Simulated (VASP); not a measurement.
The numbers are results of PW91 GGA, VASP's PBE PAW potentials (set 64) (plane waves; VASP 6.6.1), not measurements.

VASP ran on this input.

File POSCAR:
```
Cr
1
    2.8539150874     0.0000000000    -0.0000000000
    0.0000000000     2.8539150874     0.0000000000
   -0.0000000000     0.0000000000     2.8539150874
Cr
2
Direct
  0.0000000000   0.0000000000   0.0000000000
  0.5000000000   0.5000000000   0.5000000000
```

File KPOINTS:
```
k-points along high-symmetry lines
15
Line-mode
Reciprocal
  0.000000   0.000000   0.000000 ! GAMMA
  0.000000   0.500000   0.000000 ! X

  0.000000   0.500000   0.000000 ! X
  0.500000   0.500000   0.000000 ! M

  0.500000   0.500000   0.000000 ! M
  0.000000   0.000000   0.000000 ! GAMMA

  0.000000   0.000000   0.000000 ! GAMMA
  0.500000   0.500000   0.500000 ! R

  0.500000   0.500000   0.500000 ! R
  0.000000   0.500000   0.000000 ! X

  0.500000   0.500000   0.500000 ! R
  0.500000   0.500000   0.000000 ! M
```

**INCAR**
```
# general
SYSTEM  = Cr
PREC    = Accurate
ENCUT   = 520
LREAL   = F
LASPH   = T
ICHARG  = 11

# electronic loop
EDIFF   = 1E-7
NELM    = 100
ALGO    = Normal
LMAXMIX = 4

# smearing
ISMEAR  = 0
SIGMA   = 0.05

# functional
GGA     = 91

# spin
ISPIN   = 2
MAGMOM  = 0.7 -0.7

# output
LWAVE   = F
LCHARG  = F
LORBIT  = 11
```

POTCAR, in this order: Cr_pv (PBE.64 set). Program: vasp_std. Read from the step before: CHGCAR.

Output

File OUTCAR:
```
 ion  position               nearest neighbor table
   1  0.000  0.000  0.000-   2 2.47   2 2.47   2 2.47   2 2.47   2 2.47   2 2.47   2 2.47   2 2.47
  LATTYP: Found a simple cubic cell.
 ALAT       =     2.8539150874
 Subroutine PRICEL returns following result:
  LATTYP: Found a body centered cubic cell.
 ALAT       =     2.8539150874
 Subroutine GETGRP returns: Found 48 space group operations
The static configuration has the point symmetry O_h .
The dynamic configuration has the point symmetry O_h .
The overall configuration has the point symmetry O_h .
 Subroutine INISYM returns: Found 48 space group operations
   k-points           NKPTS =     90   k-points in BZ     NKDIM =     90   number of bands    NBANDS=     16
   number of dos      NEDOS =    301   number of ions     NIONS =      2
   total plane-waves  NPLWV =  13824
   dimension x,y,z NGX =    24 NGY =   24 NGZ =   24
   dimension x,y,z NGXF=    48 NGYF=   48 NGZF=   48
   ions per type =               2
   PREC   = accura    normal or accurate (medium, high low for compatibility)
   ISTART =      0    job   : 0-new  1-cont  2-samecut
   ICHARG =     11    charge: 1-file 2-atom 10-const
   ISPIN  =      2    spin polarized calculation?
   LNONCOLLINEAR =      F non collinear calculations
   LSORBIT =      F    spin-orbit coupling
   INIWAV =      1    electr: 0-lowe 1-rand  2-diag
   ENCUT  =  520.0 eV  38.22 Ry    6.18 a.u.   5.31  5.31  5.31*2*pi/ulx,y,z
   NELM   =    100;   NELMIN=  2; NELMDL= -5     # of ELM steps
   EDIFF  = 0.1E-06   stopping-criterion for ELM
   LREAL  =      F    real-space projection
   NLSPLINE    = F    spline interpolate recip. space projectors
   LMAXMIX     =    4 max onsite mixed and CHGCAR
   VOSKOWN=      0    Vosko Wilk Nusair interpolation
   EDIFFG = 0.1E-05   stopping-criterion for IOM
   NSW    =      0    number of steps for IOM
   NBLOCK =      1;   KBLOCK =      1    inner block; outer block
   IBRION =     -1    ionic relax: 0-MD 1-quasi-New 2-CG
   NFREE  =      0    steps in history (QN), initial steepest desc. (CG)
   ISIF   =      2    stress and relaxation
   ISYM   =      2    0-nonsym 1-usesym 2-fastsym
   TEIN   =    0.0    initial temperature
...
```

File OSZICAR:
```
       N       E                     dE             d eps       ncg     rms          rms(c)
DAV:   1     0.230671775051E+03    0.23067E+03   -0.14785E+04  5760   0.187E+03
DAV:   2    -0.115672745153E+02   -0.24224E+03   -0.24020E+03  6240   0.498E+02
DAV:   3    -0.190182804394E+02   -0.74510E+01   -0.73675E+01  7312   0.999E+01
DAV:   4    -0.191445717341E+02   -0.12629E+00   -0.12626E+00  7440   0.122E+01
DAV:   5    -0.191478069499E+02   -0.32352E-02   -0.32352E-02  8096   0.139E+00
DAV:   6    -0.191478827789E+02   -0.75829E-04   -0.75830E-04  7696   0.158E-01
DAV:   7    -0.191478836770E+02   -0.89812E-06   -0.89930E-06  7016   0.146E-02
DAV:   8    -0.191478836919E+02   -0.14873E-07   -0.13773E-07  4288   0.159E-03
   1 F= -.19147884E+02 E0= -.19147021E+02  d E =-.172593E-02  mag=    -0.0000
```

File OUTCAR:
```



 magnetization (x)

# of ion       s       p       d       tot
------------------------------------------
    1        0.005   0.009   0.587   0.601
    2       -0.005  -0.009  -0.587  -0.601
--------------------------------------------------
tot          0.000   0.000   0.000   0.000
```
(Selected blocks of OUTCAR.)

OUTCAR:
```
 val. band max:       10.8815588870   @ k =   0.0000   0.3929   0.0000

 cond. band min:      10.9096720856   @ k =   0.0714   0.5000   0.0714



 spin component 1

 k-point     1 :       0.0000    0.0000    0.0000
  band No.  band energies     occupation
      1     -32.5458      1.00000
      2     -32.5458      1.00000
      3     -32.5458      1.00000
      4     -31.6111      1.00000
      5     -31.6111      1.00000
      6     -31.6111      1.00000
      7       3.0656      1.00000
      8       6.5811      1.00000
      9       6.5811      1.00000
     10       9.9107      1.00000
     11       9.9107      1.00000
     12       9.9107      1.00000
     13      12.0038      0.00000
     14      12.0038      0.00000
     15      13.3171      0.00000
     16      13.3171      0.00000

 k-point     2 :       0.0000    0.0357    0.0000
  band No.  band energies     occupation
      1     -32.5466      1.00000
      2     -32.5444      1.00000
      3     -32.5444      1.00000
      4     -31.6146      1.00000
      5     -31.6123      1.00000
      6     -31.6123      1.00000
      7       3.0936      1.00000
      8       6.5954      1.00000
      9       6.5973      1.00000
     10       9.9091      1.00000
     11       9.9091      1.00000
     12       9.9199      1.00000
     13      11.9842      0.00000
     14      12.0113      0.00000
     15      13.2798      0.00000
     16      13.2798      0.00000

 k-point     3 :       0.0000    0.0714    0.0000
  band No.  band energies     occupation
      1     -32.5489      1.00000
      2     -32.5402      1.00000
      3     -32.5402      1.00000
      4     -31.6250      1.00000
      5     -31.6158      1.00000
      6     -31.6158      1.00000
      7       3.1775      1.00000
      8       6.6384      1.00000
      9       6.6451      1.00000
     10       9.9046      1.00000
     11       9.9046      1.00000
     12       9.9474      1.00000
...
```

The density is held fixed in this step, so its total energy and stress have no physical meaning. The k-points lie only on lines, so the Fermi level, occupations and site moments printed here aren't averages over the Brillouin zone and shouldn't be taken as those of the crystal. The crystal is a metal: the printed "val. band max" and "cond. band min" only bracket the Fermi level among the sampled points and don't mark a band gap.

The compound is Cr in the bcc, AFM order structure. It was relaxed first.
